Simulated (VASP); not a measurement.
MgSe (rock salt), at 1.04 of the tabulated volume:

```
MgSe
1.0
    0.00000     2.76593     2.76593
    2.76593     0.00000     2.76593
    2.76593     2.76593     0.00000
Mg Se
1 1
Direct
  0.00000   0.00000   0.00000
  0.50000   0.50000   0.50000
```

The lowest empty band near X, direction along the valley's axis, from PBE with spin-orbit coupling in VASP (PAW); its two spin partners are averaged. The gap over the points computed is 1.59 eV, and the next band on that side lies 2.36 eV away at the edge.

Settings: 400 eV cut-off, 9×9×9 Γ-centred mesh, Gaussian smearing of 0.050 eV, potentials Mg Se.

| distance from the edge in k (1/Å) | distance in energy (meV) |
|---|---|
| 0.025 | 5.0 |
| 0.035 | 9.8 |
| 0.050 | 20.0 |
| 0.070 | 39.1 |

### Question
Fit E(1 + αE) = ħ²k²/2m* (ħ²/2m0 = 3.810 eV Å²) and predict the row at 0.095 1/Å.

### Answer
The rows don't resolve α, so a parabola serves: the electron mass is m* = 0.477 m0, and so 72.1 meV. The run gave 71.8 meV, -0.3 meV from the fit.

Left out are points under 3 meV from the edge, since the levels carry 0.1 meV, and points farther than half the way to the next band.

The compound is MgSe in the rock salt structure. The cell was not relaxed at this level.
